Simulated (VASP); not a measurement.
An input for the unnamed code (written as the equivalent of a VASP run, and not itself run):

Unnamed-code input:
```yaml
crystal:
  lattice:
    - [0.0000000, 2.9824989, 2.9824989]
    - [3.0279176, 0.0000000, 2.9824989]
    - [3.0279176, 2.9824989, 0.0000000]
  atoms:
    - { symbol: Al, position: [0.2500000, 0.2500000, 0.2500000] }
    - { symbol: Al, position: [0.7500000, 0.7500000, 0.7500000] }
    - { symbol: Au, position: [0.0000000, 0.0000000, 0.0000000] }
kpoints:
  mp_grid: { grid: [8, 8, 8] }
hamiltonian:
  xc: pbe
  pseudopotentials: { kind: paw }
scf:
  occupations: { method: methfessel_paxton, width: 0.1 }
  max_iter: 100
output: { forces: true, stress: true, eigenvalues: true }
```

### Question
Translate this input to VASP (INCAR, KPOINTS, POSCAR, choice of POTCAR).

### Answer
One answer among several that fit: 
### KPOINTS
```
Automatic
0
Gamma
 8 8 8
0 0 0
```

### INCAR
```
NELM=100
LCHARG=.FALSE.
LREAL=.FALSE.   ! projection in real space or not
ISMEAR=1   ! Methfessel-Paxton
LMAXMIX=6   ! l cut-off of mixed one-centre charges
EDIFF=1E-7   ! SCF stop (eV)
PREC=Accurate
SYSTEM=AuAl2
SIGMA=0.1
GGA=PE
ALGO=Normal
LWAVE=.FALSE.
LASPH=.TRUE.
ISIF=2   ! forces and stress, cell fixed
ENCUT=480   ! plane-wave cut-off (eV)
```

File POSCAR:
```
AuAl2
1.0
  0.0000000000   2.9824988797   2.9824988797
  3.0279176444   0.0000000000   2.9824988797
  3.0279176444   2.9824988797   0.0000000000
Al Au
2 1
Cart
  1.5139588222   1.4912494399   1.4912494399
  4.5418764666   4.4737483196   4.4737483196
  0.0000000000   0.0000000000   0.0000000000
```

POTCAR, in this order: Al Au (PBE.64 set). Program: vasp_std.

What does not carry over: each code has its own PAW files, so the cut-off isn't converted (ENCUT is set for VASP's; basis.ecutwfc is left out, and the unnamed code then takes the one that its files recommend); the unnamed code stops its SCF on the density residual and VASP on the energy change (EDIFF).

The compound is AuAl2 in the fluorite structure. This cell was strained or had an atom moved on purpose.
